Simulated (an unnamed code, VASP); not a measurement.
# Cross-check of SrAl6ZnSi19O49 between VASP and the unnamed code, part 3 of 3

One calculation is typed for both programs; each brings its own data sets. How far apart do they land? Of the first pair: The structure shown is frame 133 of the unnamed code's trajectory.

VASP 6.6.1 and the unnamed code.

So far. Step 6 (VASP: single point, PBE, pair 2): The run ends at a pressure of -0.26 GPa, with forces up to 4.9 eV/Å.

## 9. VASP: single point, PBE, pair 3

Level of this step: PBE; plane waves and PAW (Si, Al, Sr_sv, Zn, O) (VASP).

The same cell, functional, mesh and smearing now go to VASP, with its own data sets.

The input, INCAR:

```
SYSTEM = SrAl6ZnSi19O49
PREC = Accurate
ENCUT = 520
EDIFF = 1E-06
NELM = 120
ISMEAR = -1
SIGMA = 0.05
LREAL = Auto
ALGO = Normal
GGA = PE
NBANDS = 264
LORBIT = 11
LWAVE = .FALSE.
LCHARG = .FALSE.
ISIF = 2
LASPH = .TRUE.
GGA_COMPAT = .FALSE.
EFERMI = MIDGAP
NCORE = 2
```

The input, POSCAR:

```
SrAl6ZnSi19O49
1.0
   10.2128000000      0.0000000000      0.0000000000
    0.0000000000     10.2128000000      0.0000000000
    0.0000000000      0.0000000000     10.2128000000
Si Al Sr Zn O
19 6 1 1 49
Direct
    0.9677071910      0.7560022717      0.1320891430
    0.1525634498      0.3489640451      0.3109529218
    0.5873120006      0.8355592981      0.5426327746
    0.0793709854      0.9028963653      0.7534172803
    0.0368850854      0.0309023970      0.0262905374
    0.2258734138      0.6445245183      0.7535739464
    0.3606356729      0.5294336519      0.0166947360
    0.4671490678      0.3518623688      0.3503250822
    0.4073026007      0.0822007677      0.4579547235
    0.1837106376      0.6112329626      0.2446831427
    0.4890725364      0.7890294532      0.0761397462
    0.4564370202      0.2280667398      0.0039851950
    0.6633440389      0.8548292339      0.8400047000
    0.7162384459      0.7321302679      0.2877369575
    0.3624079586      0.2299173586      0.7189605201
    0.8272168259      0.3820108100      0.7077882657
    0.9663559455      0.3197653924      0.0683162306
    0.6967530942      0.4503270406      0.1676719411
    0.6858745888      0.5704312236      0.8746964593
    0.3628583738      0.6291026947      0.4756482062
    0.0848445089      0.3962576375      0.7740482532
    0.5505639981      0.4662482375      0.6272912424
    0.7455154316      0.1494497102      0.9202863074
    0.9384302052      0.6571067680      0.8480240483
    0.3086225129      0.0145895347      0.1825454332
    0.0654179069      0.9615776281      0.3778689488
    0.1050446499      0.1882735391      0.5847563841
    0.1414695284      0.0484587968      0.1435453548
    0.9197281842      0.1604652984      0.0202784741
    0.4664832367      0.3363622121      0.6701590161
    0.6012161209      0.7963438039      0.1958816387
    0.2947086010      0.6807731474      0.3287834874
    0.6124667084      0.2044689018      0.0181047313
    0.2227498825      0.5441406862      0.1121435845
    0.0798899420      0.3048625255      0.1751625411
    0.7392487858      0.9843627605      0.8879249569
    0.9555851480      0.8948672254      0.0577216826
    0.3119516685      0.3643173273      0.3096408429
    0.9612936707      0.6450532665      0.0179774401
    0.5210813881      0.9731611311      0.4957504308
    0.3290086950      0.1227772991      0.5877036660
    0.5356219646      0.8320147266      0.9336616795
    0.0782743224      0.5732316309      0.7806380229
    0.4122865424      0.1572144760      0.8533604888
    0.9565349366      0.8024439919      0.7606435062
    0.4824533918      0.7233471722      0.5406059063
    0.7005620398      0.7885594548      0.4374118753
    0.2119301269      0.2880698731      0.7263140373
    0.6735762964      0.5034956133      0.0157253642
    0.8608021307      0.7706211813      0.2487858374
    0.9659642801      0.3422763591      0.6488817954
    0.3696537678      0.8735704214      0.1160994047
    0.2628466238      0.5950767664      0.6061706878
    0.2999569168      0.0277984490      0.3510104966
    0.7693874354      0.2704449319      0.8017781607
    0.5709403885      0.3704175153      0.2285073633
    0.4675896914      0.6338908037      0.0571929344
    0.7502545825      0.7175505248      0.8802287326
    0.7041555695      0.5759634968      0.2631893310
    0.0911503212      0.0064135203      0.8814722701
    0.1035759047      0.4976695911      0.3283428639
    0.4143232023      0.3832935140      0.9995202099
    0.0177620241      0.3703685571      0.9346995927
    0.8286855710      0.3683612721      0.1499490835
    0.8325728498      0.5166849444      0.8028846154
    0.0923742754      0.7320911014      0.2308475638
    0.7177659408      0.4312137710      0.5965259282
    0.2117147110      0.8047744008      0.7708659721
    0.0921294846      0.2314056870      0.4028767821
    0.4678148990      0.4828646405      0.4619007520
    0.5738680871      0.5743674604      0.7662149460
    0.3708581388      0.1564311452      0.1145817014
    0.4953293906      0.2131932477      0.4197673508
    0.6492832524      0.8690858530      0.6840239699
    0.3063704371      0.5829155569      0.8722485508
    0.0694422685      0.0007441642      0.6204958483
```

The input, KPOINTS:

```
Automatic mesh
0
Gamma
1 1 1
0 0 0
```

The projector-augmented-wave data sets are Si, Al, Sr_sv, Zn and O (PBE family, release 64).

Command:

```sh
> mpirun -np 8 vasp_gam
```

The log of the run:

```text
[... set-up lines as in an earlier step ...]
 entering main loop
       N       E                     dE             d eps       ncg     rms          rms(c)
DAV:   1     0.413452145851E+04    0.41345E+04   -0.23470E+05   528   0.154E+03
DAV:   2    -0.218539674575E+03   -0.43531E+04   -0.41748E+04   656   0.388E+02
DAV:   3    -0.644907696815E+03   -0.42637E+03   -0.42252E+03   632   0.136E+02
DAV:   4    -0.657618061599E+03   -0.12710E+02   -0.12646E+02   648   0.260E+01
[...]
DAV:  17    -0.574096948797E+03   -0.28029E-06   -0.79156E-05   672   0.255E-02    0.990E-03
DAV:  18    -0.574096950520E+03   -0.17230E-05   -0.16793E-05   680   0.107E-02    0.979E-03
DAV:  19    -0.574096950693E+03   -0.17242E-06   -0.19509E-06   408   0.747E-03
   1 F= -.57409695E+03 E0= -.57409695E+03  d E =-.179271E-16
```

Parts of OUTCAR (step 9):

```text
  Total       20.8931045     10.4900517     -6.1393433      8.9014112     -3.0413046     -4.9019063
  in kB       31.4252743     15.7780646     -9.2341733     13.3885937     -4.5744199     -7.3729469
  external PRESSURE =      12.6563886 kB  Pullay stress =       0.0000000 kB

 POSITION                                       TOTAL-FORCE (eV/Angst)
 -----------------------------------------------------------------------------------
      9.88300      7.72090      1.34900        -0.440881     -0.937308     -1.567478
      1.55810      3.56390      3.17570        -1.172282     -2.075810      0.040453
      5.99810      8.53340      5.54180         0.000470      0.789564     -0.904985
      0.81060      9.22110      7.69450         0.031967      0.855572     -0.199790
      0.37670      0.31560      0.26850        -1.264145     -0.184807      0.128716
      2.30680      6.58240      7.69610        -0.469603      0.637369     -0.867800
      3.68310      5.40700      0.17050        -2.856977      0.395160     -1.091084
      4.77090      3.59350      3.57780        -0.540226      1.636086      0.578655
      4.15970      0.83950      4.67700         2.094162     -0.859082      0.094975
      1.87620      6.24240      2.49890         1.003503     -1.687257      2.206113
      4.99480      8.05820      0.77760         1.885268     -0.283462      1.470711
      4.66150      2.32920      0.04070        -0.070360     -1.593828     -1.002092
      6.77460      8.73020      8.57880         0.913480      0.671958      1.160828
      7.31480      7.47710      2.93860        -2.584177      0.058597      0.316279
[...]
-----------------------------------------------------------------------------------
    total drift:                                0.010234      0.000642     -0.003872

  FREE ENERGIE OF THE ION-ELECTRON SYSTEM (eV)
  ---------------------------------------------------
  free  energy   TOTEN  =      -574.0969506925 eV

  energy  without entropy=     -574.0969506925  energy(sigma->0) =     -574.09695069

[... 2 parts as in an earlier step ...]

[... 1 further part left out ...]
[key lines of the parts left out:]
E-fermi :   3.2213
```

The run ends at a pressure of 1.27 GPa, with forces up to 4.5 eV/Å.

## 10. Comparison

Forces on 10 of the 76 atoms, those with the largest forces and the largest differences (eV/Å; atoms numbered as in POSCAR):

| atom | unnamed code x, y, z | VASP x, y, z |
| --- | --- | --- |
| Si4 | -0.007, 0.790, -0.202 | 0.032, 0.856, -0.200 |
| Si7 | -2.831, 0.426, -1.060 | -2.857, 0.395, -1.091 |
| Si10 | 1.048, -1.697, 2.197 | 1.004, -1.687, 2.206 |
| Si16 | -4.089, -0.211, -1.763 | -4.097, -0.194, -1.772 |
| O30 | -1.884, -2.247, 1.302 | -1.875, -2.226, 1.296 |
| O34 | 2.566, -0.918, -2.715 | 2.606, -0.936, -2.754 |
| O41 | -0.369, 0.978, 2.407 | -0.380, 1.011, 2.464 |
| O63 | 0.958, 0.865, -2.098 | 0.984, 0.886, -2.179 |
| O66 | -2.359, 3.312, -1.251 | -2.371, 3.326, -1.264 |
| O71 | -0.365, -0.733, 0.200 | -0.414, -0.745, 0.131 |

The forces differ by 25 meV/Å r.m.s., which is 2.5 % of the r.m.s. force of 1.005 eV/Å (both taken over all components).

## 11. What came out

```json
{
  "r.m.s. force difference (single point, PBE, pair 1)": "2.4 % of the r.m.s. force",
  "r.m.s. force difference (single point, PBE, pair 2)": "2.6 % of the r.m.s. force",
  "r.m.s. force difference (single point, PBE, pair 3)": "2.5 % of the r.m.s. force"
}
```

In words: The r.m.s. force difference is 2.6 % of the r.m.s. force (single point, PBE, pair 2), within the 3 % picked in this series as the mark of a large difference. How closely two codes agree says nothing of how well the functional describes the real material.

[Lines on the potential files, build, host, timing and source positions are cut from VASP's logs without a mark.]

[Logs are printed without paths, hosts, clocks, repeated set-up lines and the standing remarks that a program may print on its own settings, such as how far it seeks lower states.]

[Hosts, paths, dates, database ids (printed as entryN), source tags and the programs' standing remarks are cut or masked in the printed files.]

[VASP runs that did not converge can be left out without a line of their own.]
